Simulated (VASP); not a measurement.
Method: PBE GGA, VASP's PBE PAW potentials (set 64) (plane waves; VASP 6.6.1).

VASP ran on this input.

KPOINTS:
```
Automatic mesh
0
Gamma
7 7 4
0 0 0
```

### INCAR
```
SYSTEM = Er
PREC = Accurate
ENCUT = 300
EDIFF = 1E-6
NELM = 100
ALGO = Normal
LREAL = .FALSE.
LASPH = .TRUE.
ISMEAR = -1
SIGMA = 0.1
GGA = PE
LMAXMIX = 6
LWAVE = .FALSE.
LCHARG = .FALSE.
ISIF = 2
ISPIN = 2
MAGMOM = 3.0 3.0
LORBIT = 11
```

### POSCAR
```
Er
1
    1.7785760000    -3.0805840000     0.0000000000
    1.7785760000     3.0805840000     0.0000000000
    0.0000000000     0.0000000000     5.5855280000
Er
2
Direct
  0.3333280000   0.6754370000   0.2508480000
  0.6666720000   0.3245630000   0.7491520000
```

POTCAR, in this order: Er (PBE.64 set). Program: vasp_std.

At this cut-off the stress carries a Pulay error, which pulls relaxed volumes low.

Task: What does the run give for the energy per atom (σ→0), cell moment, pressure, largest force, band gap (on the k-mesh)?

Result: 
The energy per atom (σ→0) is -5079 meV/atom. The cell moment is 4.76 μB, the band gap (on the k-mesh) comes out as none (metal, semimetal or under 0.01 eV) and the pressure comes out as 1.49 GPa. The largest force is 0.069 eV/Å.

**OSZICAR**
```
...
DAV:  54    -0.103166354882E+02   -0.18759E-04   -0.42135E-05 11628   0.175E-01    0.231E-02
DAV:  55    -0.103166500517E+02   -0.14564E-04   -0.24353E-05 12420   0.140E-01    0.201E-02
DAV:  56    -0.103166598683E+02   -0.98166E-05   -0.34654E-05 10764   0.186E-01    0.196E-02
DAV:  57    -0.103166695744E+02   -0.97061E-05   -0.24504E-05 10825   0.162E-01    0.175E-02
DAV:  58    -0.103166792969E+02   -0.97225E-05   -0.14918E-05 11648   0.107E-01    0.158E-02
DAV:  59    -0.103166822357E+02   -0.29388E-05   -0.11833E-05 16824   0.270E-02    0.171E-02
DAV:  60    -0.103166817760E+02    0.45972E-06   -0.13287E-06  8951   0.141E-02
   1 F= -.10316682E+02 E0= -.10157180E+02  d E =-.319003E+00  mag=     4.7568
```

The structure is hcp Er with ferromagnetic starting moments. The cell was not relaxed at this level, atoms are displaced from their ideal sites. The 4f electrons are in the valence with no Hubbard U, and plain PBE leaves partly filled 4f bands at the Fermi level, unlike the localised 4f shell of real erbium. Without spin–orbit coupling the moment is spin only and lacks the large orbital part, so neither it nor the energy should be taken as a good description of the metal.
